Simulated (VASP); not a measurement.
Level of theory: PBEsol GGA, VASP's PBE PAW potentials (set 64) (plane waves; VASP).

VASP ran on this input.

**POSCAR**
```
BAsO4
1.0
 -2.2459350000   2.2459350000   3.4059300000
  2.2459350000  -2.2459350000   3.4059300000
  2.2459350000   2.2459350000  -3.4059300000
B As O
1 1 4
direct
  0.2696440000   0.7400500000   0.5082620000
  0.0003970000  -0.0111190000  -0.0130150000
  0.1535090000   0.0381050000   0.4475240000
  0.9654620000   0.3980240000   0.1095840000
  0.5799770000   0.7271780000   0.5755380000
  0.2810110000   0.8577620000   0.8721070000
```

### INCAR
```
SIGMA  =  0.01
GGA  =  PS   # PBEsol
NELM  =  100   # most electronic steps
SYSTEM  =  BAsO4
LREAL  =  .FALSE.   # projection in real space or not
LMAXMIX  =  4   # l cut-off of mixed one-centre charges
ISIF  =  2   # forces and stress, cell fixed
PREC  =  Accurate
ENCUT  =  400   # plane-wave cut-off (eV)
LCHARG  =  .FALSE.
ALGO  =  Normal
EDIFF  =  1E-6
LASPH  =  .TRUE.
LWAVE  =  .FALSE.
ISMEAR  =  0
```

**KPOINTS**
```
Automatic
0
Gamma
  8 8 8
0 0 0
```

POTCAR, in this order: B As O (PBE.64 set). Program: vasp_std.

Output

File OSZICAR:
```
       N       E                     dE             d eps       ncg     rms          rms(c)
DAV:   1     0.167326023369E+03    0.16733E+03   -0.15340E+04 10424   0.122E+03
DAV:   2    -0.386063063419E+02   -0.20593E+03   -0.19939E+03 14380   0.301E+02
DAV:   3    -0.477909487703E+02   -0.91846E+01   -0.91446E+01 12436   0.707E+01
DAV:   4    -0.478879866112E+02   -0.97038E-01   -0.96909E-01 12284   0.785E+00
DAV:   5    -0.478896535054E+02   -0.16669E-02   -0.16667E-02 12204   0.101E+00    0.156E+01
DAV:   6    -0.428244115440E+02    0.50652E+01   -0.16359E+01 11548   0.294E+01    0.626E+00
DAV:   7    -0.427428277634E+02    0.81584E-01   -0.78212E-01 12000   0.666E+00    0.312E+00
DAV:   8    -0.427039099798E+02    0.38918E-01   -0.58135E-02 11932   0.221E+00    0.621E-01
DAV:   9    -0.427040583659E+02   -0.14839E-03   -0.73667E-03 12440   0.734E-01    0.187E-01
DAV:  10    -0.427043672729E+02   -0.30891E-03   -0.82291E-04 11900   0.293E-01    0.766E-02
DAV:  11    -0.427044459289E+02   -0.78656E-04   -0.12809E-04 12364   0.106E-01    0.394E-02
DAV:  12    -0.427044806372E+02   -0.34708E-04   -0.51141E-05 12280   0.610E-02    0.802E-03
DAV:  13    -0.427044814511E+02   -0.81395E-06   -0.51206E-06 12228   0.258E-02
   1 F= -.42704481E+02 E0= -.42704481E+02  d E =-.132251E-19
```

OUTCAR:
```
------------------------ aborting loop because EDIFF is reached ----------------------------------------
  FORCE on cell =-STRESS in cart. coord.  units (eV):
  Direction    XX          YY          ZZ          XY          YZ          ZX
  --------------------------------------------------------------------------------------
  Total        1.7930114      1.6401431      1.3710841     -3.1622939      3.9283280     -3.3269739
  in kB       41.8026250     38.2386227     31.9657277    -73.7263498     91.5858219    -77.5657326
  external PRESSURE =      37.3356585 kB  Pullay stress =       0.0000000 kB
  volume of cell :       68.72
      direct lattice vectors                 reciprocal lattice vectors
    -2.245935000  2.245935000  3.405930000     0.000000000  0.222624430  0.146802782
     2.245935000 -2.245935000  3.405930000     0.222624430  0.000000000  0.146802782
     2.245935000  2.245935000 -3.405930000     0.222624430  0.222624430  0.000000000
 POSITION                                       TOTAL-FORCE (eV/Angst)
 -----------------------------------------------------------------------------------
      2.19802      0.08502      1.70784         1.898560     -4.584860     -1.878652
      4.43677     -0.00337      0.00781         3.220537      0.868330     -1.382904
      0.74592      1.26430     -0.87161        -1.195848     -0.533079     -0.171399
     -1.02831      1.52055      4.27070         0.874338      0.282083      1.093480
      1.62322      0.96202      2.49184        -3.270549      2.384623      1.717836
      3.25404      0.66335      0.90825        -1.527037      1.582903      0.621638
 -----------------------------------------------------------------------------------
    total drift:                                0.001336      0.000387     -0.000377
  FREE ENERGIE OF THE ION-ELECTRON SYSTEM (eV)
  ---------------------------------------------------
  free  energy   TOTEN  =       -42.7044814511 eV

  energy  without entropy=      -42.7044814511  energy(sigma->0) =      -42.70448145
```
(Selected blocks of OUTCAR.)

At this cut-off the stress carries a Pulay error, which pulls relaxed volumes low.

The structure comes from a computed database's BAsO4 entry (I-4); how it stands against other phases isn't given here. The cell was not relaxed at this level.
